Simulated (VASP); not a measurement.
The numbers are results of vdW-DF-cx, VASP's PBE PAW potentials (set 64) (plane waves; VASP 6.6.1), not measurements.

VASP input:

INCAR:
```
! general
SYSTEM   = VN
PREC     = Accurate
ENCUT    = 520
LREAL    = .FALSE.
LASPH    = .TRUE.

! electronic loop
EDIFF    = 1E-7
NELM     = 100
ALGO     = Normal
LMAXMIX  = 4

! smearing
ISMEAR   = 1
SIGMA    = 0.1

! functional
GGA      = CX
LUSE_VDW = .TRUE.
AGGAC    = 0.0

! ions
ISIF     = 2

! output
LWAVE    = .FALSE.
LCHARG   = .FALSE.
```

### POSCAR
```
VN
1
    0.0000000000     2.0221718678     2.0221718678
    2.0221718678     0.0000000000     2.0221718678
    2.0221718678     2.0221718678     0.0000000000
V N
1 1
Direct
  0.0000000000   0.0000000000   0.0000000000
  0.5000000000   0.5000000000   0.5000000000
```

File KPOINTS:
```
Automatic mesh
0
Gamma
15 15 15
0 0 0
```

POTCAR, in this order: V_sv N (PBE.64 set). Program: vasp_std.

The resulting files:

**OSZICAR**
```
       N       E                     dE             d eps       ncg     rms          rms(c)
DAV:   1     0.152124418802E+03    0.15212E+03   -0.10059E+04  3128   0.159E+03
DAV:   2    -0.133441574550E+02   -0.16547E+03   -0.16057E+03  3365   0.431E+02
DAV:   3    -0.205913577412E+02   -0.72472E+01   -0.71646E+01  3434   0.928E+01
DAV:   4    -0.206902904023E+02   -0.98933E-01   -0.98712E-01  3603   0.103E+01
DAV:   5    -0.206914575106E+02   -0.11671E-02   -0.11670E-02  3444   0.999E-01    0.338E+01
DAV:   6    -0.164928451706E+02    0.41986E+01   -0.30362E+01  3957   0.737E+01    0.932E+00
DAV:   7    -0.156474042614E+02    0.84544E+00   -0.69001E+00  3591   0.348E+01    0.109E+01
DAV:   8    -0.155683510296E+02    0.79053E-01   -0.91779E-01  3306   0.149E+01    0.239E+00
DAV:   9    -0.155191971888E+02    0.49154E-01   -0.13134E-01  3609   0.568E+00    0.335E-01
DAV:  10    -0.155191213141E+02    0.75875E-04   -0.76665E-03  3240   0.107E+00    0.260E-01
DAV:  11    -0.155190033191E+02    0.11799E-03   -0.37024E-04  3225   0.274E-01    0.373E-02
DAV:  12    -0.155190102148E+02   -0.68957E-05   -0.28020E-05  3235   0.607E-02    0.436E-02
DAV:  13    -0.155190071400E+02    0.30748E-05   -0.11029E-05  3165   0.408E-02    0.340E-03
DAV:  14    -0.155190071929E+02   -0.52980E-07   -0.34881E-07  3180   0.577E-03
   1 F= -.15519007E+02 E0= -.15518644E+02  d E =-.108969E-02
```

**OUTCAR**
```
------------------------ aborting loop because EDIFF is reached ----------------------------------------
  FORCE on cell =-STRESS in cart. coord.  units (eV):
  Direction    XX          YY          ZZ          XY          YZ          ZX
  --------------------------------------------------------------------------------------
  Total        1.1296282      1.1296282      1.1296282      0.0000000      0.0000000      0.0000000
  in kB      109.4364272    109.4364272    109.4364272      0.0000000      0.0000000      0.0000000
  external PRESSURE =     109.4364272 kB  Pullay stress =       0.0000000 kB
  volume of cell :       16.54
      direct lattice vectors                 reciprocal lattice vectors
     0.000000000  2.022171868  2.022171868    -0.247258904  0.247258904  0.247258904
     2.022171868  0.000000000  2.022171868     0.247258904 -0.247258904  0.247258904
     2.022171868  2.022171868  0.000000000     0.247258904  0.247258904 -0.247258904
  FREE ENERGIE OF THE ION-ELECTRON SYSTEM (eV)
  ---------------------------------------------------
  free  energy   TOTEN  =       -15.5190071929 eV

  energy  without entropy=      -15.5179175007  energy(sigma->0) =      -15.51864396
```
(Selected blocks of OUTCAR.)

The compound is VN in the rock salt structure, which distorts at low temperature. This cell is one point of a volume scan, at 0.97 of the reference volume. The run is not spin-polarised, so no magnetic state was tried. VASP warned that the highest band is occupied, so more bands are needed.
